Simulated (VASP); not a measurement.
# Sc on the Cu site in Cu, part 4 of 4

How easily does Sc on the Cu site form in Cu? The host is relaxed first, then a supercell is run with and without the defect.

VASP 6.6.1, plane waves and PAW; the level of theory is named at each step.

So far. Step 4 (Reference Sc): The run ended after 6 ionic steps, 0.038 eV below its first step, once forces and stress met EDIFFG = -0.02. Step 4 (Reference Sc): Energy at zero smearing: -13.21888 eV.

### Step 5. The defect cell

This step: PBEsol; plane waves and PAW (Sc_sv, Cu) (VASP 6.6.1).

System of this step: ScCu31. The cell holds 32 atoms: 1 Sc and 31 Cu. Its edges and angles: a = 7.127 Å, b = 7.127 Å, c = 7.127 Å, α = 90.0°, β = 90.0°, γ = 90.0°. It derives from Cu. Nearest the centre at fractional (0.500, 0.000, 0.000): Sc1 at 0.00 Å, Cu2 at 2.52 Å, Cu3 at 2.52 Å, Cu5 at 2.52 Å, Cu8 at 2.52 Å, Cu7 at 2.52 Å, Cu13 at 2.52 Å, Cu9 at 2.52 Å.

The host is treated as a metal, since its gap is under 0.3 eV or closed. The run keeps 48 symmetry operations, which cuts the number of k-points but bars distortions that break them. The atoms relax at the host's fixed cell.

INCAR

```
SYSTEM = ScCu31
PREC = Normal
ENCUT = 300
EDIFF = 1E-05
NELM = 120
ISMEAR = 1
SIGMA = 0.2
LREAL = Auto
ALGO = Fast
GGA = PS
LORBIT = 11
LWAVE = .FALSE.
LCHARG = .TRUE.
KPAR = 4
IBRION = 2
NSW = 50
ISIF = 2
EDIFFG = -0.03
POTIM = 0.4
MAXMIX = 40
ISYM = 2
```

POSCAR

```
ScCu31
1.0
    7.1271285644      0.0000000000      0.0000000000
    0.0000000000      7.1271285644      0.0000000000
    0.0000000000      0.0000000000      7.1271285644
Sc Cu
1 31
Direct
    0.5000000000      0.0000000000      0.0000000000
    0.7500000000      0.2500000000      0.0000000000
    0.7500000000      0.0000000000      0.2500000000
    0.0000000000      0.0000000000      0.0000000000
    0.2500000000      0.2500000000      0.0000000000
    0.5000000000      0.5000000000      0.0000000000
    0.7500000000      0.7500000000      0.0000000000
    0.2500000000      0.0000000000      0.2500000000
    0.5000000000      0.2500000000      0.2500000000
    0.7500000000      0.5000000000      0.2500000000
    0.5000000000      0.0000000000      0.5000000000
    0.7500000000      0.2500000000      0.5000000000
    0.7500000000      0.0000000000      0.7500000000
    0.0000000000      0.5000000000      0.0000000000
    0.2500000000      0.7500000000      0.0000000000
    0.0000000000      0.2500000000      0.2500000000
    0.2500000000      0.5000000000      0.2500000000
    0.5000000000      0.7500000000      0.2500000000
    0.0000000000      0.0000000000      0.5000000000
    0.2500000000      0.2500000000      0.5000000000
    0.5000000000      0.5000000000      0.5000000000
    0.7500000000      0.7500000000      0.5000000000
    0.2500000000      0.0000000000      0.7500000000
    0.5000000000      0.2500000000      0.7500000000
    0.7500000000      0.5000000000      0.7500000000
    0.0000000000      0.7500000000      0.2500000000
    0.0000000000      0.5000000000      0.5000000000
    0.2500000000      0.7500000000      0.5000000000
    0.0000000000      0.2500000000      0.7500000000
    0.2500000000      0.5000000000      0.7500000000
    0.5000000000      0.7500000000      0.7500000000
    0.0000000000      0.7500000000      0.7500000000
```

KPOINTS

```
Automatic mesh
0
Monkhorst-Pack
5 5 5
0 0 0
```

Potentials, in the order of the species: Sc_sv and Cu (PBE family, release 64).

Launch:

```bash
> mpirun -np 4 vasp_std
```

Output:

```text
[banner, memory and clock lines left out]
running    4 mpi-ranks, on    1 nodes
 distrk:  each k-point on    1 cores,    4 groups
 distr:  one band on    1 cores,    1 groups

 POSCAR found type information on POSCAR ScCu
 POSCAR found :  2 types and      32 ions
 [... a notice as in an earlier step ...]

 LDA part: xc-table for (Slater+PW92), standard interpolation
 POSCAR, INCAR and KPOINTS ok, starting setup
 FFT: planning ... GRIDC
 FFT: planning ... GRID_SOFT
 FFT: planning ... GRID
 WAVECAR not read
 entering main loop
       N       E                     dE             d eps       ncg     rms          rms(c)
DAV:   1     0.327204870612E+04    0.32720E+04   -0.96037E+04  4244   0.194E+03
DAV:   2     0.400744141463E+03   -0.28713E+04   -0.27803E+04  4220   0.499E+02
DAV:   3    -0.139932958498E+03   -0.54068E+03   -0.49344E+03  4244   0.247E+02
DAV:   4    -0.175911589733E+03   -0.35979E+02   -0.34665E+02  4569   0.885E+01
DAV:   5    -0.176812990026E+03   -0.90140E+00   -0.89717E+00  4712   0.163E+01    0.513E+01
RMM:   6    -0.156009253417E+03    0.20804E+02   -0.38686E+02  4266   0.109E+02    0.267E+01
RMM:   7    -0.140067217915E+03    0.15942E+02   -0.81404E+01  4259   0.539E+01    0.588E+00
RMM:   8    -0.140111903563E+03   -0.44686E-01   -0.46948E+00  4705   0.704E+00    0.251E+00
RMM:   9    -0.140065916315E+03    0.45987E-01   -0.78657E-01  4427   0.358E+00    0.125E+00
RMM:  10    -0.140057793923E+03    0.81224E-02   -0.25234E-01  4394   0.212E+00    0.955E-01
RMM:  11    -0.140049079893E+03    0.87140E-02   -0.83362E-02  4822   0.955E-01    0.427E-01
RMM:  12    -0.140047812709E+03    0.12672E-02   -0.22386E-02  4662   0.533E-01    0.281E-01
RMM:  13    -0.140048205933E+03   -0.39322E-03   -0.61241E-03  4442   0.324E-01    0.190E-01
RMM:  14    -0.140048121077E+03    0.84857E-04   -0.28020E-03  5080   0.154E-01    0.109E-01
RMM:  15    -0.140048005799E+03    0.11528E-03   -0.50905E-04  4841   0.729E-02    0.405E-02
RMM:  16    -0.140048009439E+03   -0.36401E-05   -0.90230E-05  3839   0.375E-02
   1 F= -.14004801E+03 E0= -.14006355E+03  d E =-.140048E+03
 curvature:   0.00 expect dE= 0.000E+00 dE for cont linesearch  0.000E+00
 trial: gam= 0.00000 g(F)=  0.235E+00 g(S)=  0.000E+00 ort = 0.000E+00 (trialstep = 0.100E+01)
 search vector abs. value=  0.235E+00
 bond charge predicted
       N       E                     dE             d eps       ncg     rms          rms(c)
DAV:   1    -0.140144517278E+03   -0.96511E-01   -0.52022E+01  4576   0.168E+01    0.868E-01
RMM:   2    -0.140201578274E+03   -0.57061E-01   -0.72920E-01  4288   0.445E+00    0.986E-01
RMM:   3    -0.140234345113E+03   -0.32767E-01   -0.41422E-01  5580   0.217E+00    0.418E-01
RMM:   4    -0.140235098891E+03   -0.75378E-03   -0.30899E-02  5527   0.604E-01    0.406E-01
RMM:   5    -0.140233793247E+03    0.13056E-02   -0.34460E-03  4462   0.261E-01    0.400E-01
RMM:   6    -0.140231136454E+03    0.26568E-02   -0.10151E-02  5055   0.428E-01    0.149E-01
RMM:   7    -0.140231157949E+03   -0.21495E-04   -0.17322E-03  4706   0.138E-01    0.917E-02
RMM:   8    -0.140231026050E+03    0.13190E-03   -0.42396E-04  4238   0.108E-01    0.527E-02
RMM:   9    -0.140231025485E+03    0.56531E-06   -0.33726E-04  4309   0.796E-02    0.525E-02
RMM:  10    -0.140230973525E+03    0.51960E-04   -0.14248E-04  4181   0.647E-02    0.875E-03
RMM:  11    -0.140230972965E+03    0.55991E-06   -0.25684E-05  2754   0.166E-02
   2 F= -.14023097E+03 E0= -.14024608E+03  d E =-.182964E+00
[...]
3 F= -.14031609E+03 E0= -.14033036E+03  d E =-.268079E+00
[...]
4 F= -.14031619E+03 E0= -.14033043E+03  d E =-.268178E+00
[...]
5 F= -.14032283E+03 E0= -.14033730E+03  d E =-.664421E-02
 trial-energy change:   -0.006644  1 .order   -0.006558   -0.008742   -0.004375
 step:   2.2980(harm=  2.5217)  dis= 0.00782  next Energy=  -140.324682 (dE=-0.849E-02)
 bond charge predicted
       N       E                     dE             d eps       ncg     rms          rms(c)
DAV:   1    -0.140322012327E+03    0.81479E-03   -0.17239E+00  4466   0.304E+00    0.930E-02
RMM:   2    -0.140323942830E+03   -0.19305E-02   -0.19939E-02  4211   0.748E-01    0.100E-01
RMM:   3    -0.140324720751E+03   -0.77792E-03   -0.85699E-03  4858   0.308E-01    0.541E-02
RMM:   4    -0.140324855839E+03   -0.13509E-03   -0.15019E-03  5672   0.133E-01    0.231E-02
RMM:   5    -0.140324856829E+03   -0.98941E-06   -0.70786E-05  3392   0.323E-02
   6 F= -.14032486E+03 E0= -.14033951E+03  d E =-.866968E-02
 curvature:  -1.27 expect dE=-0.191E-04 dE for cont linesearch -0.191E-04
 trial: gam= 0.00000 g(F)=  0.150E-04 g(S)=  0.000E+00 ort =-0.329E-03 (trialstep = 0.147E+01)
 search vector abs. value=  0.150E-04
 reached required accuracy - stopping structural energy minimisation
```

Run time: 2.5 min. Hardware: 4 MPI ranks of Intel Xeon 6975P-C (Granite Rapids), shared host; peak memory 1.4 GiB; 9.7 min of CPU time.

OUTCAR, selected parts (step 5):

```text
   NELECT =     352.0000    total number of electrons

 E-fermi :   8.1055

 k-point     1 :       0.0000    0.0000    0.0000
  band No.  band energies     occupation
    ...
    178       7.6741      2.00933
    179       7.7950      2.05054
    180       7.7950      2.05054
    181       7.7950      2.05054
    182       8.1040      1.01288
    183       9.5601     -0.00000
    184       9.5601     -0.00000
    185       9.5601     -0.00000
    186      10.0189     -0.00000
    187      10.0189     -0.00000
    ...

  Total        3.7030063      3.7030063      3.7030063      0.0000000     -0.0000000      0.0000000
  in kB       16.3878225     16.3878225     16.3878225      0.0000000     -0.0000000      0.0000000
  external PRESSURE =      16.3878225 kB  Pullay stress =       0.0000000 kB

 POSITION                                       TOTAL-FORCE (eV/Angst)
 -----------------------------------------------------------------------------------
      3.56356      0.00000      0.00000        -0.000000     -0.000000     -0.000000
      5.39051      1.82694      0.00000        -0.000425     -0.000425     -0.000000
      5.39051      7.12713      1.82694        -0.000425     -0.000000     -0.000425
      0.00000      0.00000      0.00000        -0.000000     -0.000000     -0.000000
      1.73662      1.82694      0.00000         0.000425     -0.000425     -0.000000
      3.56356      3.56356      0.00000        -0.000000     -0.000000     -0.000000
      5.39051      5.30019      0.00000        -0.000425      0.000425     -0.000000
      1.73662      0.00000      1.82694         0.000425     -0.000000     -0.000425
      3.56356      1.82694      1.82694        -0.000000     -0.000425     -0.000425
      5.35730      3.56356      1.79374        -0.003998     -0.000000     -0.003998
      3.56356      0.00000      3.56356        -0.000000     -0.000000     -0.000000
      5.35730      1.79374      3.56356        -0.003998     -0.003998     -0.000000
      5.39051      0.00000      5.30019        -0.000425     -0.000000      0.000425
      0.00000      3.56356      0.00000        -0.000000     -0.000000     -0.000000
      1.73662      5.30019      0.00000         0.000425      0.000425     -0.000000
      0.00000      1.79374      1.79374        -0.000000     -0.003998     -0.003998
      1.76983      3.56356      1.79374         0.003998     -0.000000     -0.003998
      3.56356      5.30019      1.82694        -0.000000      0.000425     -0.000425
      0.00000      0.00000      3.56356        -0.000000     -0.000000     -0.000000
      1.76983      1.79374      3.56356         0.003998     -0.003998     -0.000000
      3.56356      3.56356      3.56356        -0.000000     -0.000000     -0.000000
      5.35730      5.33339      3.56356        -0.003998      0.003998     -0.000000
      1.73662      0.00000      5.30019         0.000425     -0.000000      0.000425
      3.56356      1.82694      5.30019        -0.000000     -0.000425      0.000425
[...]
-----------------------------------------------------------------------------------
    total drift:                                0.000000      0.000000      0.000000

  FREE ENERGIE OF THE ION-ELECTRON SYSTEM (eV)
  ---------------------------------------------------
  free  energy   TOTEN  =      -140.3248568288 eV

  energy  without entropy=     -140.3688023367  energy(sigma->0) =     -140.33950533

[... 8 parts as in an earlier step ...]

[... 10 further parts left out ...]
```

Relaxation path:

| step | energy less that of the first step (eV) | largest force (eV/Å) |
| --- | --- | --- |
| 1 | 0.0000 | 0.7099 |
| 2 | -0.1830 | 0.3901 |
| 3 | -0.2681 | 0.1215 |
| 4 | -0.2682 | 0.1218 |
| 5 | -0.2748 | 0.0605 |
| 6 | -0.2768 | 0.0057 |

The atoms that moved most (Å):

| atom | dx | dy | dz | length |
| --- | --- | --- | --- | --- |
| Cu7 | 0.045 | -0.045 | 0.000 | 0.064 |
| Cu13 | 0.045 | 0.000 | -0.045 | 0.064 |
| Cu31 | 0.000 | -0.045 | -0.045 | 0.064 |
| Cu3 | 0.045 | 0.000 | 0.045 | 0.064 |
| Cu15 | -0.045 | -0.045 | 0.000 | 0.064 |
| Cu23 | -0.045 | 0.000 | -0.045 | 0.064 |
| Cu18 | 0.000 | -0.045 | 0.045 | 0.064 |
| Cu2 | 0.045 | 0.045 | 0.000 | 0.064 |

The relaxed structure:

```xyz
32
Lattice="7.1271 0.0000 0.0000 0.0000 7.1271 0.0000 0.0000 0.0000 7.1271" Properties=species:S:1:pos:R:3 pbc="T T T"
Sc    3.5636    0.0000    0.0000
Cu    5.3905    1.8269    0.0000
Cu    5.3905    0.0000    1.8269
Cu    0.0000    0.0000    0.0000
Cu    1.7366    1.8269    0.0000
Cu    3.5636    3.5636    0.0000
Cu    5.3905    5.3002    0.0000
Cu    1.7366    0.0000    1.8269
Cu    3.5636    1.8269    1.8269
Cu    5.3573    3.5636    1.7937
Cu    3.5636    0.0000    3.5636
Cu    5.3573    1.7937    3.5636
Cu    5.3905    0.0000    5.3002
Cu    0.0000    3.5636    0.0000
Cu    1.7366    5.3002    0.0000
Cu    0.0000    1.7937    1.7937
Cu    1.7698    3.5636    1.7937
Cu    3.5636    5.3002    1.8269
Cu    0.0000    0.0000    3.5636
Cu    1.7698    1.7937    3.5636
Cu    3.5636    3.5636    3.5636
Cu    5.3573    5.3334    3.5636
Cu    1.7366    0.0000    5.3002
Cu    3.5636    1.8269    5.3002
Cu    5.3573    3.5636    5.3334
Cu    0.0000    5.3334    1.7937
Cu    0.0000    3.5636    3.5636
Cu    1.7698    5.3334    3.5636
Cu    0.0000    1.7937    5.3334
Cu    1.7698    3.5636    5.3334
Cu    3.5636    5.3002    5.3002
Cu    0.0000    5.3334    5.3334
```

This step gave:

| Quantity | Value |
| --- | --- |
| electronic cycles | 58 |
| electrons | 352 |
| free energy (TOTEN) | -140.3249 eV |
| energy at zero smearing | -140.3395 eV |
| Fermi energy | 8.105 eV |

Valence density in the ac plane at fractional y = 0.000, through the centre, with atoms of Sc and Cu within 0.45 Å of it. It is the smooth field of the valence electrons, not physical close to the nuclei.

Values in e/Å³, 11 rows by 16 columns, each cell a mean:
```
 7  2  0  0  0  0  1  4  5  2  0  0  0  0  1  5
 0  0  0  1  2  1  0  0  0  0  0  1  2  1  0  0
 0  0  2 10 12  3  0  0  0  0  1  8 13  4  0  0
 0  0  1  4  4  1  0  0  0  0  1  3  5  2  0  0
 5  1  0  0  0  0  1  3  5  1  0  0  0  0  1  3
12  4  0  0  0  0  1  9 12  4  0  0  0  0  1  9
 2  1  0  0  0  0  0  1  2  1  0  0  0  0  0  1
 0  0  1  7  8  2  0  0  0  0  1  5  9  3  0  0
 0  0  1  7  9  2  0  0  0  0  1  6 10  3  0  0
 1  0  0  1  1  0  0  1  1  0  0  0  1  0  0  1
11  3  0  0  0  0  1  5  7  3  0  0  0  0  1  8
```
Columns run along a (7.1 Å), rows up along c (7.1 Å). Atoms in or near the plane, at fractional coordinates: Sc at (0.50, 0.00), Cu at (0.76, 0.26), Cu at (0.00, 0.00), Cu at (0.24, 0.26), Cu at (0.50, 0.50), Cu at (0.76, 0.74), Cu at (0.00, 0.50), Cu at (0.24, 0.74).

The run ended after 6 ionic steps, 0.277 eV below its first step, once the forces on the free atoms met EDIFFG = -0.03.

The 12 first neighbours (Cu) lie 2.52 Å from the site in the perfect crystal and 2.58 Å on average after the relaxation (+2.5 %).

### Step 6. Putting the energies together

This step: point defect, PBEsol; plane waves and PAW (VASP 6.6.1).

This step runs nothing: it gathers the runs above.

Numbers from this step:

```
formation energy of the neutral defect : -0.1755 eV
```

Formation energy:

| formation energy (eV) | largest move (Å) |
| --- | --- |
| -0.1755 | 0.06387 |

The formation energy is the energy of the relaxed defect cell less that of the perfect cell, with each removed atom booked to its reference and each added atom taken from it.

References, in eV an atom: Sc -6.609 (crystal P6_3/mmc) and Cu -4.308 (the host). They were run at the supercell's cutoff and functional, without U, and count both elements from their own phases.

### Step 7. What came out

```yaml
formation_energy_at_charge_0: -0.175 eV
```

In words: Sc on the Cu site costs -0.18 eV, with every exchanged atom at the energy of its element. The 12 first neighbours (Cu) lie 2.52 Å from the site in the perfect crystal and 2.58 Å on average after the relaxation (+2.5 %). The neutral formation energy is negative against the pure elements. These references then lie outside the range where the host is stable, or the host takes the defect up of itself. With metallic smearing the value can move by tenths of an eV with the k mesh. The supercell of 32 atoms is small, so interactions between images remain.

[Lines on the potential files, build, host, timing and source positions are cut from VASP's logs without a mark.]

[Logs are printed without paths, hosts, clocks, repeated set-up lines and the standing remarks that a program may print on its own settings, such as how far it seeks lower states.]

[Hosts, paths, dates, database ids (printed as entryN), source tags and the programs' standing remarks are cut or masked in the printed files.]

[Runs that stopped without an error message from VASP are left out.]

[In band tables of VASP the shares of atoms and orbitals are scaled to a sum of 1 inside the atoms' spheres.]
